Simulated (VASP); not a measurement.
Data:

```
CELL_PARAMETERS angstrom
      0.00000     3.35349     3.25584
      3.30100     0.00000     3.25584
      3.30100     3.35349     0.00000
ATOMIC_POSITIONS crystal
  Na 0.25000 0.25000 0.25000
  Na 0.75000 0.75000 0.75000
  S  0.99433 0.00567 0.00567
```

Method: PBE GGA, VASP's PBE PAW potentials (set 64) (plane waves; VASP). Numerical set-up: 400 eV cut-off, 5×5×5 Γ-centred mesh, Gaussian smearing of 0.050 eV, potentials Na_pv S.

Q: Which forces act on the atoms, in eV/Å?

A: 
```
atom      Fx     Fy     Fz
----  ------  -----  -----
Na1    0.047  0.000  0.000
Na2    0.047  0.000  0.000
S3    -0.095  0.000  0.000
```

Q: Give the stress tensor in GPa (positive for a compressed cell).

A: 
```
-0.62   0.00   0.00
 0.00  -1.22   0.00
 0.00   0.00  -0.09
```
The pressure is its mean diagonal, -0.65 GPa.

The compound is Na2S in the antifluorite structure. The cell was not relaxed at this level, atoms are displaced from their ideal sites.
